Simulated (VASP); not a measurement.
VASP input:

### POSCAR
```
PrN
1
    0.0000000000     2.6066250000     2.6066250000
    2.6066250000     0.0000000000     2.6066250000
    2.6066250000     2.6066250000     0.0000000000
Pr N
1 1
Direct
  0.5000000000   0.5000000000   0.5000000000
  0.0000000000   0.0000000000   0.0000000000
```

INCAR:
```
SYSTEM = PrN
PREC = Accurate
ENCUT = 520
EDIFF = 1E-6
NELM = 6
ALGO = Normal
LREAL = .FALSE.
LASPH = .TRUE.
ISMEAR = 1
SIGMA = 0.1
GGA = PE
LMAXMIX = 6
LWAVE = .FALSE.
LCHARG = .FALSE.
ISIF = 2
```

### KPOINTS
```
Automatic mesh
0
Gamma
9 9 9
0 0 0
```

POTCAR, in this order: Pr_3 N (PBE.64 set). Program: vasp_std.

Output of the run:

### standard output
```
 POSCAR found type information on POSCAR PrN
 POSCAR found :  2 types and       2 ions
 Reading from existing POTCAR
 Reading from existing POTCAR
 LDA part: xc-table for (Slater+PW92), standard interpolation
 POSCAR, INCAR and KPOINTS ok, starting setup
 WAVECAR not read
 entering main loop
       N       E                     dE             d eps       ncg     rms          rms(c)
DAV:   1     0.859708470599E+02    0.85971E+02   -0.78484E+03   848   0.125E+03
DAV:   2    -0.126910075698E+02   -0.98662E+02   -0.91101E+02  1036   0.269E+02
DAV:   3    -0.180145297195E+02   -0.53235E+01   -0.52655E+01  1244   0.611E+01
DAV:   4    -0.182392708981E+02   -0.22474E+00   -0.22466E+00  1068   0.937E+00
DAV:   5    -0.182415487589E+02   -0.22779E-02   -0.22778E-02  1148   0.958E-01    0.104E+01
DAV:   6    -0.160563039191E+02    0.21852E+01   -0.14860E+01  1024   0.289E+01

 -----------------------------------------------------------------------------
|                                                                             |
|           W    W    AA    RRRRR   N    N  II  N    N   GGGG   !!!           |
|           W    W   A  A   R    R  NN   N  II  NN   N  G    G  !!!           |
|           W    W  A    A  R    R  N N  N  II  N N  N  G       !!!           |
|           W WW W  AAAAAA  RRRRR   N  N N  II  N  N N  G  GGG   !            |
|           WW  WW  A    A  R   R   N   NN  II  N   NN  G    G                |
|           W    W  A    A  R    R  N    N  II  N    N   GGGG   !!!           |
|                                                                             |
|     The electronic self-consistency was not achieved in the given           |
|     number of steps (NELM). The forces and other quantities evaluated       |
|     might not be reliable so examine the results carefully. If you find     |
|     spurious results, we suggest increasing NELM, if you were close to      |
|     convergence or switching to a different ALGO or adjusting the           |
|     density mixing parameters otherwise.                                    |
|                                                                             |
 -----------------------------------------------------------------------------

   1 F= -.16056304E+02 E0= -.16056353E+02  d E =0.147103E-03
```

File OUTCAR:
```
------------------------ aborting loop EDIFF was not reached (unconverged)  ----------------------------
  FORCE on cell =-STRESS in cart. coord.  units (eV):
  Direction    XX          YY          ZZ          XY          YZ          ZX
  --------------------------------------------------------------------------------------
  Total       -6.4551109     -6.4551109     -6.4551109      0.0000000      0.0000000      0.0000000
  in kB     -291.9769908   -291.9769908   -291.9769908      0.0000000      0.0000000      0.0000000
  external PRESSURE =    -291.9769908 kB  Pullay stress =       0.0000000 kB
  volume of cell :       35.42
      direct lattice vectors                 reciprocal lattice vectors
     0.000000000  2.606625000  2.606625000    -0.191818923  0.191818923  0.191818923
     2.606625000  0.000000000  2.606625000     0.191818923 -0.191818923  0.191818923
     2.606625000  2.606625000  0.000000000     0.191818923  0.191818923 -0.191818923
  FREE ENERGIE OF THE ION-ELECTRON SYSTEM (eV)
  ---------------------------------------------------
  free  energy   TOTEN  =       -16.0563039191 eV

  energy  without entropy=      -16.0564510226  energy(sigma->0) =      -16.05635295
```
(Selected blocks of OUTCAR.)

From input and log, find the fault in this run and mend it.

The cause: NELM is too small, so the electronic loop ends before EDIFF is met. Convergence was not reached. Against the sound run, the energy per atom (σ→0) falls by 0.204 eV/atom; the pressure decreases by 29.56 GPa. To mend it, set NELM = 100.

The mended run (PBE GGA, plane waves, VASP's PBE PAW potentials (set 64)) converges, and its OSZICAR ends with
```
   1 F= -.15648009E+02 E0= -.15647931E+02  d E =-.231922E-03
```

The structure comes from a computed database's PrN entry (Fm-3m); how it stands against other phases isn't given here. The cell was not relaxed at this level. The 4f electrons are frozen in the core of the lanthanide potential, so 4f levels, which can set the real gap, and their magnetism are missing.
